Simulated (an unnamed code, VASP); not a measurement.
# SbP in two plane-wave programs, part 2 of 2

Wanted: the spread between two codes on one cell, functional and k mesh. The cell is generated by rule, not measured, and may not be a known phase. The cell is taken from a series of runs on this material, whose earlier steps may have relaxed, scaled, displaced or heated it; both programs get it as it stands.

VASP 6.6.1 and the unnamed code.

So far: Starting point; the unnamed code: zone-centre phonons, PBEsol.

## 3. VASP: zone-centre phonons, PBEsol

Level of this step: PBEsol; plane waves and PAW (Sb, P); invented cell (VASP).

The same cell, functional, mesh and smearing now go to VASP, with its own data sets.

Lines of VASP's logs that name or quote its potential files are left out.

File INCAR:

```
SYSTEM = SbP
PREC = Accurate
ENCUT = 500
EDIFF = 1E-08
NELM = 120
ISMEAR = 1
SIGMA = 0.15
LREAL = .FALSE.
ALGO = Normal
GGA = PS
NBANDS = 11
LORBIT = 11
LWAVE = .FALSE.
LCHARG = .FALSE.
ISIF = 2
IBRION = 8
LASPH = .TRUE.
GGA_COMPAT = .FALSE.
KPAR = 2
```

File POSCAR:

```
SbP
1.0
    3.4073349826      0.0000000000      0.0000000000
    0.0000000000      3.4073349826      0.0000000000
    0.0000000000      0.0000000000      3.4073349826
Sb P
1 1
Direct
    0.0000000000      0.0000000000      0.0000000000
    0.5000000000      0.5000000000      0.5000000000
```

File KPOINTS:

```
Automatic mesh
0
Gamma
12 12 12
0 0 0
```

Potentials, in the order of the species: Sb and P (PBE family, release 64).

The run is started by

```
$ mpirun -np 2 vasp_std
```

Numbers of over 12 decimals in the logs are rounded to 6 here.

Output:

```text
[banner, memory and clock lines left out]
running    2 mpi-ranks, on    1 nodes
 distrk:  each k-point on    1 cores,    2 groups
 distr:  one band on    1 cores,    1 groups

 POSCAR found type information on POSCAR SbP
 POSCAR found :  2 types and       2 ions
|                                                                             |
|               ----> ADVICE to this user running VASP <----                  |
|                                                                             |
|     You enforced a specific xc type in the INCAR file but a different       |
|     [... a line on the potential file left out ...]
|     I HOPE YOU KNOW WHAT YOU ARE DOING!                                     |
|                                                                             |

 LDA part: xc-table for (Slater+PW92), standard interpolation
 POSCAR, INCAR and KPOINTS ok, starting setup
 FFT: planning ... GRIDC
 FFT: planning ... GRID_SOFT
 FFT: planning ... GRID
 WAVECAR not read
 entering main loop
       N       E                     dE             d eps       ncg     rms          rms(c)
DAV:   1     0.244973603939E+02    0.24497E+02   -0.38384E+03  1848   0.704E+02
DAV:   2    -0.839116028250E+01   -0.32889E+02   -0.31811E+02  2543   0.113E+02
DAV:   3    -0.967152434981E+01   -0.12804E+01   -0.12599E+01  2263   0.229E+01
DAV:   4    -0.968117272959E+01   -0.96484E-02   -0.96358E-02  2133   0.234E+00
DAV:   5    -0.968125662842E+01   -0.83899E-04   -0.83896E-04  2217   0.227E-01    0.379E+00
DAV:   6    -0.956331398714E+01    0.11794E+00   -0.45423E-01  1967   0.250E+00    0.226E+00
DAV:   7    -0.955901929395E+01    0.42947E-02   -0.32174E-02  2204   0.969E-01    0.954E-01
DAV:   8    -0.955691062813E+01    0.21087E-02   -0.28615E-03  1995   0.290E-01    0.130E-01
DAV:   9    -0.955681535685E+01    0.95271E-04   -0.41127E-04  2178   0.105E-01    0.446E-02
DAV:  10    -0.955681646467E+01   -0.11078E-05   -0.23412E-05  2067   0.324E-02    0.977E-03
DAV:  11    -0.955681631547E+01    0.14921E-06   -0.18886E-06  2145   0.811E-03    0.271E-03
DAV:  12    -0.955681601912E+01    0.29635E-06   -0.49977E-08  2162   0.155E-03    0.688E-04
DAV:  13    -0.955681595283E+01    0.66285E-07   -0.45774E-09  1257   0.358E-04    0.334E-04
DAV:  14    -0.955681597584E+01   -0.23004E-07   -0.53189E-10  1092   0.146E-04    0.130E-04
DAV:  15    -0.955681597620E+01   -0.36630E-09   -0.68821E-11  1044   0.596E-05
   1 F= -.95568160E+01 E0= -.95569082E+01  d E =0.276635E-03
 Linear response reoptimize wavefunctions to high precision
DAV:   1    -0.955681597885E+01   -0.26467E-08   -0.86550E-12  1197   0.222E-05
DAV:   2    -0.955681597882E+01    0.29388E-10   -0.68225E-13  1032   0.928E-06
 Linear response DOF=           2
 Linear response progress:
  Degree of freedom:   1/  2
       N       E                     dE             d eps       ncg     rms          rms(c)
RMM:   1    -0.215852442187E-01   -0.21585E-01    0.46475E-03  8583   0.117E+00
RMM:   2    -0.205321452653E-01    0.10531E-02   -0.13637E-03  6913   0.249E-01    0.512E-02
RMM:   3    -0.204382915356E-01    0.93854E-04   -0.17143E-05  7109   0.308E-02    0.299E-02
RMM:   4    -0.203253328774E-01    0.11296E-03   -0.81639E-06  7092   0.168E-02    0.361E-03
RMM:   5    -0.203182526945E-01    0.70802E-05   -0.24505E-07  7275   0.312E-03    0.444E-04
RMM:   6    -0.203188926967E-01   -0.64000E-06   -0.49514E-09  7347   0.462E-04    0.193E-04
RMM:   7    -0.203194819689E-01   -0.58927E-06   -0.21473E-09  7039   0.207E-04    0.487E-05
RMM:   8    -0.203193555317E-01    0.12644E-06   -0.99241E-12  7586   0.477E-05    0.166E-05
RMM:   9    -0.203193453823E-01    0.10149E-07   -0.16739E-09  7594   0.136E-05    0.156E-06
RMM:  10    -0.203193431477E-01    0.22346E-08   -0.96224E-10  6485   0.556E-06    0.114E-06
 first order change of Fermi-energy   0.38911E-03
 force on displaced ion       1 direction 1 :   0.140  -0.000   0.000
 Linear response progress:
  Degree of freedom:   2/  2
       N       E                     dE             d eps       ncg     rms          rms(c)
RMM:   1    -0.442265055767E-01   -0.44227E-01    0.37757E-02  9633   0.133E+00
RMM:   2    -0.442814480186E-01   -0.54942E-04   -0.12976E-03  6881   0.235E-01    0.609E-02
RMM:   3    -0.443981103366E-01   -0.11666E-03   -0.38053E-05  6981   0.388E-02    0.322E-02
RMM:   4    -0.445265853582E-01   -0.12848E-03   -0.14102E-05  7003   0.210E-02    0.579E-03
RMM:   5    -0.445243850023E-01    0.22004E-05   -0.79990E-07  7224   0.580E-03    0.233E-03
RMM:   6    -0.445214031458E-01    0.29819E-05   -0.13469E-08  7225   0.815E-04    0.144E-03
RMM:   7    -0.445213390997E-01    0.64046E-07   -0.39830E-09  7363   0.315E-04    0.394E-05
RMM:   8    -0.445211325916E-01    0.20651E-06    0.43838E-10  7500   0.469E-05    0.129E-05
RMM:   9    -0.445210462132E-01    0.86378E-07    0.17157E-09  7465   0.227E-05    0.231E-06
RMM:  10    -0.445210532740E-01   -0.70608E-08   -0.14408E-08  6908   0.102E-05    0.124E-06
 first order change of Fermi-energy  -0.11198E-03
 force on displaced ion       2 direction 1 :   0.138   0.000  -0.000
 Linear response finished
```

From OUTCAR (step 3):

```text
ion  position               nearest neighbor table
   1  0.000  0.000  0.000-   2 2.95   2 2.95   2 2.95   2 2.95   2 2.95   2 2.95   2 2.95   2 2.95

  LATTYP: Found a simple cubic cell.
 ALAT       =     3.4073349826

 Subroutine GETGRP returns: Found 48 space group operations
 (whereof 48 operations were pure point group operations)

The static configuration has the point symmetry O_h .

 Found     84 irreducible k-points:

   k-points           NKPTS =     84   k-points in BZ     NKDIM =     84   number of bands    NBANDS=     11

   dimension x,y,z NGX =    28 NGY =   28 NGZ =   28
   dimension x,y,z NGXF=    56 NGYF=   56 NGZF=   56

   ENCUT  =  500.0 eV  36.75 Ry    6.06 a.u.   6.21  6.21  6.21*2*pi/ulx,y,z

   NELECT =      10.0000    total number of electrons

 k-points in reciprocal lattice and weights: Automatic mesh
   0.00000000  0.00000000  0.00000000       0.001
   0.08333333  0.00000000  0.00000000       0.003
   0.16666667  0.00000000  0.00000000       0.003
   0.25000000  0.00000000  0.00000000       0.003
   0.33333333  0.00000000  0.00000000       0.003
   0.41666667  0.00000000  0.00000000       0.003
   0.50000000  0.00000000  0.00000000       0.002
   0.08333333  0.08333333  0.00000000       0.007
   0.16666667  0.08333333  0.00000000       0.014
[...]
0.50000000  0.50000000  0.41666667       0.003
   0.50000000  0.50000000  0.50000000       0.001

 average (electrostatic) potential at core
       1 -83.6551       2 -79.5501

  Total       -0.0116403     -0.0116403     -0.0116403      0.0000000     -0.0000000      0.0000000
  in kB       -0.4714442     -0.4714442     -0.4714442      0.0000000     -0.0000000      0.0000000
  external PRESSURE =      -0.4714442 kB  Pullay stress =       0.0000000 kB

  energy-cutoff  :      500.00
  volume of cell :       39.56
      direct lattice vectors                 reciprocal lattice vectors
     3.407334983  0.000000000  0.000000000     0.293484499  0.000000000  0.000000000
     0.000000000  3.407334983  0.000000000     0.000000000  0.293484499  0.000000000
     0.000000000  0.000000000  3.407334983     0.000000000  0.000000000  0.293484499

 POSITION                                       TOTAL-FORCE (eV/Angst)
 -----------------------------------------------------------------------------------
      0.00000      0.00000      0.00000         0.000000      0.000000      0.000000
      1.70367      1.70367      1.70367         0.000000      0.000000      0.000000
 -----------------------------------------------------------------------------------
    total drift:                               -0.000000      0.000000      0.000000

 Eigenvectors and eigenvalues of the dynamical matrix
 ----------------------------------------------------

   1 f  =    0.003474 THz     0.021828 2PiTHz    0.115880 cm-1     0.014367 meV
             X         Y         Z           dx          dy          dz
      0.000000  0.000000  0.000000    -0.148196    0.879111    0.000000
      1.703667  1.703667  1.703667    -0.075301    0.446690    0.000000

   2 f  =    0.003474 THz     0.021828 2PiTHz    0.115880 cm-1     0.014367 meV
             X         Y         Z           dx          dy          dz
      0.000000  0.000000  0.000000    -0.000000   -0.000000    0.891514
      1.703667  1.703667  1.703667     0.000000    0.000000    0.452993

   3 f  =    0.003474 THz     0.021828 2PiTHz    0.115880 cm-1     0.014367 meV
             X         Y         Z           dx          dy          dz
      0.000000  0.000000  0.000000    -0.879111   -0.148196   -0.000000
      1.703667  1.703667  1.703667    -0.446690   -0.075301    0.000000

   4 f/i=    1.170488 THz     7.354392 2PiTHz   39.043274 cm-1     4.840747 meV
             X         Y         Z           dx          dy          dz
      0.000000  0.000000  0.000000     0.000000    0.000000   -0.452993
      1.703667  1.703667  1.703667    -0.000000    0.000000    0.891514

   5 f/i=    1.170488 THz     7.354392 2PiTHz   39.043274 cm-1     4.840747 meV
             X         Y         Z           dx          dy          dz
      0.000000  0.000000  0.000000     0.000000   -0.452993   -0.000000
      1.703667  1.703667  1.703667     0.000000    0.891514    0.000000

   6 f/i=    1.170488 THz     7.354392 2PiTHz   39.043274 cm-1     4.840747 meV
             X         Y         Z           dx          dy          dz
      0.000000  0.000000  0.000000     0.452993   -0.000000    0.000000
      1.703667  1.703667  1.703667    -0.891514    0.000000    0.000000

 ELASTIC MODULI CONTR FROM IONIC RELAXATION (kBar)
 Direction    XX          YY          ZZ          XY          YZ          ZX
 --------------------------------------------------------------------------------
 XX           0.0000      0.0000      0.0000      0.0000      0.0000      0.0000
 YY           0.0000      0.0000      0.0000      0.0000      0.0000      0.0000
 ZZ           0.0000      0.0000      0.0000      0.0000      0.0000      0.0000
 XY           0.0000      0.0000      0.0000      0.0000      0.0000      0.0000
 YZ           0.0000      0.0000      0.0000      0.0000      0.0000      0.0000
 ZX           0.0000      0.0000      0.0000      0.0000      0.0000      0.0000
 --------------------------------------------------------------------------------
```

## 4. Comparison

Known differences besides the potentials themselves: VASP's run holds the zone centre alone; the data sets hold 20 valence electrons in the unnamed code (on its default PAW (the set named soft_2) files) and 10 in VASP; the cutoff is 420 eV in the unnamed code and 500 eV in VASP; the unnamed code makes its cores anew for this functional, VASP keeps those of its PBE data sets. Total energies have different zeros and are not compared.

The two programs side by side:

```csv
quantity,unnamed code,VASP,difference
"optical mode 1 to 3 (imaginary, printed as negative) (cm⁻¹)",-45.1,-39.0,-6.1
```

Modes are paired by rising frequency, not by their patterns, so a pair may set unlike modes beside each other; they are those without the splitting of longitudinal modes.

## 5. Summary of results

| Property | Result |
| --- | --- |
| r.m.s. difference of the optical zone-centre modes, each program's sorted by frequency (zone-centre phonons, PBEsol) | 6.1 cm⁻¹ |

In words: The r.m.s. difference of the optical zone-centre modes, each program's sorted by frequency is 6.1 cm⁻¹ (zone-centre phonons, PBEsol). The data sets hold unlike numbers of valence electrons (20 in the unnamed code and 10 in VASP), so part of the differences may come from the potentials. Such differences can come from data sets, numerical settings and the points named under the comparisons, not from the functional's error against experiment.

[Lines on the potential files, build, host, timing and source positions are cut from VASP's logs without a mark.]

[Logs are printed without paths, hosts, clocks, repeated set-up lines and the standing remarks that a program may print on its own settings, such as how far it seeks lower states.]

[Hosts, paths, dates, database ids (printed as entryN), source tags and the programs' standing remarks are cut or masked in the printed files.]

[VASP runs that did not converge can be left out without a line of their own.]
